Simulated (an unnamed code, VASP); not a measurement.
# InSe (In2Se2 3 layers, AA') in two plane-wave programs

One calculation is typed for both programs; each brings its own data sets. How far apart do they land? The cell is taken from a series of runs on this material, whose earlier steps may have relaxed, scaled, displaced or heated it; both programs get it as it stands.

Program: the unnamed code. Level of theory: plane waves, with VASP 6.6.1 beside it; PBE with D3(BJ). Results are calculated unless marked as measured.

**1. The starting structure**

The cell holds 12 atoms: 6 Se and 6 In. Its edges and angles: a = 4.030 Å, b = 4.030 Å, c = 40.157 Å, α = 90.0°, β = 90.0°, γ = 120.0°. Vacuum lies along c.

**2. VASP: single point, PBE with D3(BJ)**

With cell and atoms fixed, the geometry can't cause a difference; cores, projectors, grids and the points listed under the comparison can.

Lines of VASP's logs that name or quote its potential files are left out.

File INCAR:

```
SYSTEM = InSe
PREC = Accurate
ENCUT = 400
EDIFF = 1E-06
NELM = 120
ISMEAR = -1
SIGMA = 0.02585
LREAL = .FALSE.
ALGO = Normal
GGA = PE
IVDW = 12
NBANDS = 70
LORBIT = 11
LWAVE = .FALSE.
LCHARG = .FALSE.
ISIF = 2
LDIPOL = .TRUE.
IDIPOL = 3
DIPOL = 0.5 0.5 0.5
LVHAR = .TRUE.
LASPH = .TRUE.
GGA_COMPAT = .FALSE.
EFERMI = MIDGAP
NELMDL = -8
KPAR = 2
```

File POSCAR:

```
InSe
1.0
    4.0303618575      0.0000000000      0.0000000000
   -2.0151809288      3.4903957551      0.0000000000
    0.0000000000      0.0000000000     40.1567447341
Se In
6 6
Direct
    0.3333333333      0.6666666667      0.2241217524
    0.3333333333      0.6666666667      0.3579903956
    1.0000000000      0.0000000000      0.4331474847
    1.0000000000      0.0000000000      0.5668525153
    0.3333333333      0.6666666667      0.6420096044
    0.3333333333      0.6666666667      0.7758782476
    1.0000000000      0.0000000000      0.2563123305
    1.0000000000      0.0000000000      0.3258999957
    0.3333333333      0.6666666667      0.4652160521
    0.3333333333      0.6666666667      0.5347839479
    1.0000000000      0.0000000000      0.6741000043
    1.0000000000      0.0000000000      0.7436876695
```

File KPOINTS:

```
Automatic mesh
0
Gamma
12 12 1
0 0 0
```

Potentials, in the order of the species: Se and In_d (PBE family, release 64).

Command:

```sh
> mpirun -np 2 vasp_std
```

Numbers of over 12 decimals in the logs are rounded to 6 here.

What it wrote:

```text
[banner, memory and clock lines left out]
running    2 mpi-ranks, on    1 nodes
 distrk:  each k-point on    1 cores,    2 groups
 distr:  one band on    1 cores,    1 groups

 POSCAR found type information on POSCAR SeIn
 POSCAR found :  2 types and      12 ions
 LDA part: xc-table for (Slater+PW92), standard interpolation
 POSCAR, INCAR and KPOINTS ok, starting setup
 FFT: planning ... GRIDC
 FFT: planning ... GRID_SOFT
 FFT: planning ... GRID
 WAVECAR not read
 entering main loop
       N       E                     dE             d eps       ncg     rms          rms(c)
DAV:   1     0.103007100910E+04    0.10301E+04   -0.43347E+04  2812   0.131E+03
DAV:   2     0.106693173643E+03   -0.92338E+03   -0.89243E+03  2878   0.363E+02
DAV:   3    -0.347862039213E+02   -0.14148E+03   -0.13864E+03  3158   0.179E+02
DAV:   4    -0.435179290153E+02   -0.87317E+01   -0.86594E+01  3138   0.457E+01
DAV:   5    -0.438925973980E+02   -0.37467E+00   -0.37422E+00  3400   0.902E+00
DAV:   6    -0.439100764695E+02   -0.17479E-01   -0.17477E-01  4378   0.171E+00
DAV:   7    -0.439104083717E+02   -0.33190E-03   -0.33188E-03  4112   0.233E-01
DAV:   8    -0.439104222962E+02   -0.13924E-04   -0.13924E-04  4154   0.451E-02    0.111E+01
DAV:   9    -0.425580533910E+02    0.13524E+01   -0.24427E+00  3556   0.172E+01    0.705E+00
DAV:  10    -0.425502744929E+02    0.77789E-02   -0.17460E+00  3822   0.637E+00    0.157E+00
DAV:  11    -0.425254736006E+02    0.24801E-01   -0.16534E-01  3914   0.379E+00    0.119E+00
DAV:  12    -0.425280610806E+02   -0.25875E-02   -0.38767E-02  3210   0.805E-01    0.409E-01
DAV:  13    -0.425287817328E+02   -0.72065E-03   -0.28213E-03  3896   0.464E-01    0.145E-01
DAV:  14    -0.425291624047E+02   -0.38067E-03   -0.86879E-04  3426   0.164E-01    0.552E-02
[...]
DAV:  21    -0.425295138143E+02   -0.29234E-04   -0.16029E-06  2120   0.416E-03    0.222E-03
DAV:  22    -0.425295295300E+02   -0.15716E-04   -0.11930E-06  2064   0.380E-03    0.686E-04
DAV:  23    -0.425295328985E+02   -0.33685E-05   -0.12589E-07  1984   0.176E-03    0.434E-04
DAV:  24    -0.425295354674E+02   -0.25689E-05   -0.93773E-08  1838   0.126E-03    0.409E-04
DAV:  25    -0.425295373629E+02   -0.18956E-05   -0.30797E-08  1778   0.158E-03    0.309E-04
DAV:  26    -0.425295390197E+02   -0.16567E-05   -0.49064E-08  1844   0.767E-04    0.219E-04
DAV:  27    -0.425295408935E+02   -0.18739E-05   -0.43452E-08  1780   0.503E-04    0.136E-04
DAV:  28    -0.425295415386E+02   -0.64511E-06   -0.14332E-08  1752   0.982E-04
   1 F= -.45782500E+02 E0= -.45782500E+02  d E =-.368191E-08
```

From OUTCAR (step 2):

```text
ion  position               nearest neighbor table
   1  0.333  0.667  0.224-   7 2.66   7 2.66   7 2.66
   2  0.333  0.667  0.358-   8 2.66   8 2.66   8 2.66
   3  0.000  0.000  0.433-   9 2.66   9 2.66   9 2.66
   4  0.000  0.000  0.567-  10 2.66  10 2.66  10 2.66
   5  0.333  0.667  0.642-  11 2.66  11 2.66  11 2.66
   6  0.333  0.667  0.776-  12 2.66  12 2.66  12 2.66
   7  0.000  0.000  0.256-   1 2.66   1 2.66   1 2.66   8 2.79
   8  0.000  0.000  0.326-   2 2.66   2 2.66   2 2.66   7 2.79
   9  0.333  0.667  0.465-   3 2.66   3 2.66   3 2.66  10 2.79
  10  0.333  0.667  0.535-   4 2.66   4 2.66   4 2.66   9 2.79
  11  0.000  0.000  0.674-   5 2.66   5 2.66   5 2.66  12 2.79
  12  0.000  0.000  0.744-   6 2.66   6 2.66   6 2.66  11 2.79

  LATTYP: Found a hexagonal cell.
 ALAT       =     4.0303618575
 C/A-ratio  =     9.9635581503

 Subroutine GETGRP returns: Found 12 space group operations
 (whereof 12 operations were pure point group operations)

The static configuration has the point symmetry D_3h.

 Found     19 irreducible k-points:

   k-points           NKPTS =     19   k-points in BZ     NKDIM =     19   number of bands    NBANDS=     70

   dimension x,y,z NGX =    28 NGY =   28 NGZ =  270
   dimension x,y,z NGXF=    56 NGYF=   56 NGZF=  540

   ENCUT  =  400.0 eV  29.40 Ry    5.42 a.u.   6.57  6.57 65.49*2*pi/ulx,y,z

   NELECT =     114.0000    total number of electrons

 k-points in reciprocal lattice and weights: Automatic mesh
   0.00000000  0.00000000  0.00000000       0.007
   0.08333333  0.00000000  0.00000000       0.042
   0.16666667 -0.00000000  0.00000000       0.042
   0.25000000  0.00000000  0.00000000       0.042
   0.33333333 -0.00000000  0.00000000       0.042
   0.41666667 -0.00000000  0.00000000       0.042
   0.50000000  0.00000000  0.00000000       0.021
   0.08333333  0.08333333  0.00000000       0.042
   0.16666667  0.08333333  0.00000000       0.083
[...]
0.33333333  0.25000000  0.00000000       0.083
   0.33333333  0.33333333  0.00000000       0.014

 dipolmoment           0.000000      0.000000      0.000000 electrons x Angstroem

 average (electrostatic) potential at core
       1 -57.5516       2 -57.6032       3 -57.6089       4 -57.6089       5 -57.6032
       6 -57.5516       7-100.6859       8-100.7049       9-100.7131      10-100.7131
      11-100.7049      12-100.6859

 E-fermi :   0.7194

 k-point     1 :       0.0000    0.0000    0.0000
  band No.  band energies     occupation
    ...
     53      -0.5774      2.00000
     54      -0.5527      2.00000
     55      -0.5527      2.00000
     56      -0.3209      2.00000
     57       0.2284      2.00000
     58       1.1080      0.00000
     59       1.6130      0.00000
     60       2.0691      0.00000
     61       2.6520      0.00000
     62       2.6670      0.00000
    ...

 k-point     2 :       0.0833    0.0000    0.0000
  band No.  band energies     occupation
    ...
     53      -0.6502      2.00000
     54      -0.6210      2.00000
     55      -0.4899      2.00000
     56      -0.1452      2.00000
     57       0.2785      2.00000
     58       1.5514      0.00000
     59       1.9069      0.00000
     60       2.2841      0.00000
     61       3.0110      0.00000
     62       3.0242      0.00000
    ...

 k-point     3 :       0.1667   -0.0000    0.0000
  band No.  band energies     occupation
    ...
     53      -0.8402      2.00000
     54      -0.8017      2.00000
     55      -0.4038      2.00000
     56      -0.1008      2.00000
     57       0.1908      2.00000
     58       2.1946      0.00000
     59       2.3580      0.00000
     60       2.5574      0.00000
     61       3.1951      0.00000
     62       3.3076      0.00000
    ...

 Edisp (eV)   -3.25296

  Total      -0.00087    -0.00087    -0.00127     0.00000     0.00000    -0.00000
  in kB      -0.00246    -0.00246    -0.00360     0.00000     0.00000    -0.00000
  external pressure =       -0.00 kB  Pullay stress =        0.00 kB

  energy-cutoff  :      400.00
  volume of cell :      564.91
      direct lattice vectors                 reciprocal lattice vectors
     4.030361857  0.000000000  0.000000000     0.248116679  0.143250232  0.000000000
    -2.015180929  3.490395755  0.000000000     0.000000000  0.286500463  0.000000000
     0.000000000  0.000000000 40.156744734     0.000000000  0.000000000  0.024902417

 POSITION                                       TOTAL-FORCE (eV/Angst)
 -----------------------------------------------------------------------------------
     -0.00000      2.32693      9.00000        -0.000000      0.000000     -0.015003
     -0.00000      2.32693     14.37573         0.000000     -0.000000      0.015052
      0.00000      0.00000     17.39379        -0.000000     -0.000000     -0.015162
      0.00000      0.00000     22.76295        -0.000000     -0.000000      0.015162
     -0.00000      2.32693     25.78102         0.000000     -0.000000     -0.015052
     -0.00000      2.32693     31.15674        -0.000000      0.000000      0.015003
      0.00000      0.00000     10.29267         0.000000     -0.000000      0.012975
      0.00000      0.00000     13.08708         0.000000     -0.000000     -0.014511
     -0.00000      2.32693     18.68156        -0.000000      0.000000      0.013639
     -0.00000      2.32693     21.47518        -0.000000      0.000000     -0.013639
      0.00000      0.00000     27.06966        -0.000000      0.000000      0.014511
      0.00000      0.00000     29.86408         0.000000      0.000000     -0.012975
 -----------------------------------------------------------------------------------
    total drift:                                0.000001     -0.000001     -0.000000

  FREE ENERGIE OF THE ION-ELECTRON SYSTEM (eV)
  ---------------------------------------------------
  free  energy   TOTEN  =       -45.7825001225 eV

  energy  without entropy=      -45.7825001189  energy(sigma->0) =      -45.78250012

 vacuum level on the upper side and lower side of the slab         5.798         5.798

 total charge
# of ion       s       p       d       tot
------------------------------------------
    1        1.471   2.332   0.021   3.824
    2        1.474   2.331   0.022   3.827
    3        1.474   2.331   0.022   3.827
    4        1.474   2.331   0.022   3.827
    5        1.474   2.331   0.022   3.827
    6        1.471   2.332   0.021   3.824
    7        0.858   0.655   9.882  11.395
    8        0.860   0.656   9.882  11.398
    9        0.860   0.656   9.882  11.399
   10        0.860   0.656   9.882  11.399
   11        0.860   0.656   9.882  11.398
   12        0.858   0.655   9.882  11.395
--------------------------------------------------
tot         13.995  17.925  59.423  91.343

[... 3 further parts left out ...]
```

(Part 1 of 2 ends here.)

[Lines on the potential files, build, host, timing and source positions are cut from VASP's logs without a mark.]

[Logs are printed without paths, hosts, clocks, repeated set-up lines and the standing remarks that a program may print on its own settings, such as how far it seeks lower states.]

[Hosts, paths, dates, database ids (printed as entryN), source tags and the programs' standing remarks are cut or masked in the printed files.]

[VASP runs that did not converge can be left out without a line of their own.]
